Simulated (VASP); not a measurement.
Ru (space group Fm-3m): computed properties

Calculation: r2SCAN meta-GGA, VASP's PBE PAW potentials (set 64) (plane waves; VASP).

- space group: Fm-3m (225)
- cell: a = 3.7871 Å, b = 3.7871 Å, c = 3.7871 Å, α = 90.00°, β = 90.00°, γ = 90.00°
- volume per atom: 13.58 Å³/atom
- band gap (over mesh and band path): none (metal, semimetal or under 0.01 eV)
- band gap with spin-orbit coupling: none (metallic)
- density: 12.36 g/cm³

```
CELL_PARAMETERS angstrom
      0.00000     1.89356     1.89356
      1.89356     0.00000     1.89356
      1.89356     1.89356     0.00000
ATOMIC_POSITIONS crystal
  Ru 0.00000 0.00000 0.00000
```

The structure comes from a computed database's Ru entry (Fm-3m); how it stands against other phases isn't given here. It was relaxed first. Symmetry was kept, so distortions that lower it aren't found.
